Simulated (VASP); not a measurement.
These are HSE06 screened hybrid, VASP's PBE PAW potentials (set 64) (plane waves; VASP) values and carry that method's errors.

The input files of a VASP run:

POSCAR:
```
Ga32As31Te
1
   11.5222104216     0.0000000000     0.0000000000
    0.0000000000    11.5222104216     0.0000000000
    0.0000000000     0.0000000000    11.5222104216
Ga As Te
32 31 1
Direct
  0.4992392035   0.9988068122   0.9991758919
  0.7498311886   0.2499374764   0.9987247242
  0.7499788240   0.9984691661   0.2499931477
  0.0000362610   0.9999577158   0.9999660906
  0.2490736445   0.2492795305   0.9992151719
  0.4998669816   0.4996539766   0.9987199513
  0.7507635317   0.7511733170   0.9989391869
  0.2486018672   0.9985438630   0.2491740573
  0.4886193499   0.2381026261   0.2398774157
  0.7614417038   0.5115308542   0.2385155901
  0.5000532218   0.9980417111   0.5003370781
  0.7621397356   0.2380405211   0.5124305117
  0.7508003494   0.9984784969   0.7515601968
  0.0011938194   0.5007521261   0.9990184195
  0.2499620360   0.7500013178   0.9999891428
  0.0015088567   0.2499675032   0.2501149646
  0.2486635722   0.4998382795   0.2499732068
  0.4999663157   0.7513431957   0.2502685312
  0.0012397013   0.9985657155   0.5008047540
  0.2479477098   0.2498172886   0.5001913404
  0.4878114656   0.5117045228   0.5127899607
  0.7499598217   0.7515201420   0.4999454788
  0.2499851748   0.9999218860   0.7500966200
  0.5000171416   0.2496995872   0.7520156128
  0.7500427596   0.5000465544   0.7519078824
  0.0012745133   0.7511573605   0.2492886339
  0.0016575930   0.5000380620   0.4999890518
  0.2487648950   0.7511989817   0.5006977553
  0.0014385881   0.2492358345   0.7517432773
  0.2483885818   0.5008063051   0.7517197817
  0.4992841885   0.7513487478   0.7517559919
  0.0000503582   0.7500662990   0.7500086549
  0.6260241350   0.1227218794   0.1229986120
  0.8772877334   0.3738398710   0.1227320319
  0.8775025961   0.1224545301   0.3738906611
  0.1249275975   0.1248054867   0.1248083804
  0.3731079592   0.3758274407   0.1233257131
  0.6237279609   0.6273397409   0.1226181422
  0.8752515423   0.8750838244   0.1248315529
  0.3721956622   0.1220524959   0.3767327369
  0.8773762892   0.6273806488   0.3761657607
  0.6238164332   0.1222857952   0.6277555296
  0.8778205818   0.3763864099   0.6278859657
  0.8751331041   0.1247860029   0.8751910753
  0.1251646872   0.6251995476   0.1248475492
  0.3747700424   0.8748119521   0.1248852468
  0.1250029936   0.3750332807   0.3749563142
  0.3726150886   0.6271985314   0.3740784185
  0.6250099695   0.8750225364   0.3749944019
  0.1248522769   0.1246823130   0.6254048821
  0.3719953412   0.3734362187   0.6281700168
  0.6262493111   0.6276193879   0.6277787028
  0.8751633716   0.8748812641   0.6252554647
  0.3747288642   0.1246621267   0.8751943602
  0.6249902467   0.3749722312   0.8751240653
  0.8752976128   0.6252997991   0.8750560344
  0.1249591927   0.8749254188   0.3749981850
  0.1249409534   0.6252707231   0.6252377038
  0.3747773371   0.8748932107   0.6254093682
  0.1250521659   0.3749683862   0.8754642688
  0.3747849628   0.6251124676   0.8752706795
  0.6250171245   0.8750644509   0.8753363045
  0.1250023811   0.8750085300   0.8750050395
  0.6250665269   0.3750767214   0.3759307571
```

**INCAR**
```
SYSTEM = Ga32As31Te
PREC = Normal
ENCUT = 400
EDIFF = 1E-5
NELM = 50
ALGO = Normal
LREAL = Auto
LASPH = .TRUE.
ISMEAR = 0
SIGMA = 0.05
GGA = PE
LMAXMIX = 4
LWAVE = .FALSE.
LCHARG = .FALSE.
NELMIN = 4
ISYM = 0
NELECT = 260.0
HFSCREEN = 0.2
AEXX = 0.25
LHFCALC = .TRUE.
PRECFOCK = Fast
ISIF = 0
```

KPOINTS:
```
Automatic
0
gamma
 1 1 1
```

POTCAR, in this order: Ga As Te (PBE.64 set). Program: vasp_gam. Read from the step before: WAVECAR.

Output

**OSZICAR**
```
       N       E                     dE             d eps       ncg     rms          rms(c)
DAV:   1    -0.300369913756E+03   -0.30037E+03   -0.22337E+01   330   0.126E+01    0.158E+01
DAV:   2    -0.300488903203E+03   -0.11899E+00   -0.52005E-01   363   0.122E+00    0.110E+01
DAV:   3    -0.300438715632E+03    0.50188E-01   -0.29183E-02   381   0.305E-01    0.666E+00
DAV:   4    -0.300421909003E+03    0.16807E-01   -0.13829E-02   363   0.193E-01    0.390E+00
DAV:   5    -0.300419978785E+03    0.19302E-02   -0.51358E-03   354   0.116E-01    0.228E+00
DAV:   6    -0.300424448892E+03   -0.44701E-02   -0.31439E-03   354   0.947E-02    0.134E+00
DAV:   7    -0.300431559669E+03   -0.71108E-02   -0.40493E-03   351   0.104E-01    0.809E-01
DAV:   8    -0.300434706890E+03   -0.31472E-02   -0.46932E-03   369   0.106E-01    0.496E-01
DAV:   9    -0.300434345909E+03    0.36098E-03   -0.38426E-03   351   0.814E-02    0.312E-01
DAV:  10    -0.300434224145E+03    0.12176E-03   -0.23363E-03   369   0.473E-02    0.216E-01
DAV:  11    -0.300434408932E+03   -0.18479E-03   -0.19130E-03   360   0.297E-02    0.161E-01
DAV:  12    -0.300434664428E+03   -0.25550E-03   -0.18211E-03   342   0.262E-02    0.129E-01
DAV:  13    -0.300434934944E+03   -0.27052E-03   -0.18276E-03   360   0.253E-02    0.106E-01
DAV:  14    -0.300435227464E+03   -0.29252E-03   -0.19317E-03   342   0.246E-02    0.911E-02
DAV:  15    -0.300435560412E+03   -0.33295E-03   -0.21400E-03   360   0.241E-02    0.844E-02
DAV:  16    -0.300435948525E+03   -0.38811E-03   -0.24370E-03   351   0.241E-02    0.854E-02
DAV:  17    -0.300436400922E+03   -0.45240E-03   -0.28026E-03   360   0.247E-02    0.915E-02
DAV:  18    -0.300436922053E+03   -0.52113E-03   -0.32094E-03   351   0.257E-02    0.996E-02
DAV:  19    -0.300437511601E+03   -0.58955E-03   -0.36277E-03   360   0.269E-02    0.108E-01
DAV:  20    -0.300438163514E+03   -0.65191E-03   -0.40254E-03   351   0.282E-02    0.115E-01
DAV:  21    -0.300438864875E+03   -0.70136E-03   -0.43614E-03   360   0.294E-02    0.121E-01
DAV:  22    -0.300439595083E+03   -0.73021E-03   -0.45932E-03   351   0.304E-02    0.124E-01
DAV:  23    -0.300440326847E+03   -0.73176E-03   -0.46825E-03   360   0.313E-02    0.125E-01
DAV:  24    -0.300441029096E+03   -0.70225E-03   -0.46007E-03   351   0.318E-02    0.125E-01
DAV:  25    -0.300441671141E+03   -0.64204E-03   -0.43420E-03   351   0.319E-02    0.121E-01
DAV:  26    -0.300442228271E+03   -0.55713E-03   -0.39296E-03   360   0.317E-02    0.116E-01
DAV:  27    -0.300442685634E+03   -0.45736E-03   -0.34014E-03   351   0.309E-02    0.108E-01
DAV:  28    -0.300443040039E+03   -0.35441E-03   -0.28186E-03   360   0.296E-02    0.996E-02
DAV:  29    -0.300443298977E+03   -0.25894E-03   -0.22333E-03   351   0.277E-02    0.900E-02
DAV:  30    -0.300443477114E+03   -0.17814E-03   -0.16964E-03   369   0.255E-02    0.800E-02
DAV:  31    -0.300443592403E+03   -0.11529E-03   -0.12353E-03   360   0.231E-02    0.700E-02
DAV:  32    -0.300443662450E+03   -0.70047E-04   -0.86483E-04   369   0.203E-02    0.602E-02
DAV:  33    -0.300443702248E+03   -0.39798E-04   -0.58224E-04   360   0.176E-02    0.510E-02
DAV:  34    -0.300443723248E+03   -0.21000E-04   -0.37797E-04   372   0.149E-02    0.426E-02
DAV:  35    -0.300443733367E+03   -0.10119E-04   -0.23629E-04   336   0.124E-02    0.350E-02
DAV:  36    -0.300443737597E+03   -0.42294E-05   -0.14218E-04   273   0.103E-02    0.283E-02
DAV:  37    -0.300443738997E+03   -0.14001E-05   -0.84073E-05   201   0.871E-03
   1 F= -.30044374E+03 E0= -.30044069E+03  d E =-.609365E-02
```

**OUTCAR**
```
------------------------ aborting loop because EDIFF is reached ----------------------------------------
  volume of cell :     1529.70
      direct lattice vectors                 reciprocal lattice vectors
    11.522210422  0.000000000  0.000000000     0.086788903  0.000000000  0.000000000
     0.000000000 11.522210422  0.000000000     0.000000000  0.086788903  0.000000000
     0.000000000  0.000000000 11.522210422     0.000000000  0.000000000  0.086788903
  FREE ENERGIE OF THE ION-ELECTRON SYSTEM (eV)
  ---------------------------------------------------
  free  energy   TOTEN  =      -300.4437389969 eV

  energy  without entropy=     -300.4376453495  energy(sigma->0) =     -300.44069217

  exchange ACFDT corr.  =         0.00000000  see jH, gK, PRB 81, 115126
```
(Selected blocks of OUTCAR.)

The cell is charged, with a uniform compensating background. The supercell is sampled at Γ alone, which is coarse: total energies, pressure and levels can be off, energies of defects by several tenths of an eV.

The cell is a supercell with a defect, built from GaAs (zinc blende): Te_As, charge -3. Te on an As site is a shallow donor, so the added electrons fill conduction-band states of the host: this is no localised charge state of the defect, and its energy shouldn't be read as one. The cell's shape comes from a PBE relaxation. The run is not spin-polarised, so no state with unpaired spins was tried.
